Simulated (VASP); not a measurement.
FeCo (space group Pm-3m): the formation energy from VASP (plane waves, PAW) at several levels of theory. The references are the elements' solids at the same level; no temperature or zero-point terms are added. The run has a spin-polarised start.

| level | formation energy (eV/atom) |
|---|---|
| LDA | 0.037 |
| r2SCAN | -0.228 |

The cell of the LDA run:

```
CELL_PARAMETERS angstrom
      2.75845     0.00000     0.00000
      0.00000     2.75845     0.00000
      0.00000     0.00000     2.75845
ATOMIC_POSITIONS crystal
  Fe 0.00000 0.00000 0.00000
  Co 0.50000 0.50000 0.50000
```

Only levels that ran to the end are used. Left out are those held back, those with too coarse a band path, GW runs whose mesh misses a band edge, hybrids' fits of cells that aren't cubic and levels without matching references; a question may draw on a part of the rest.
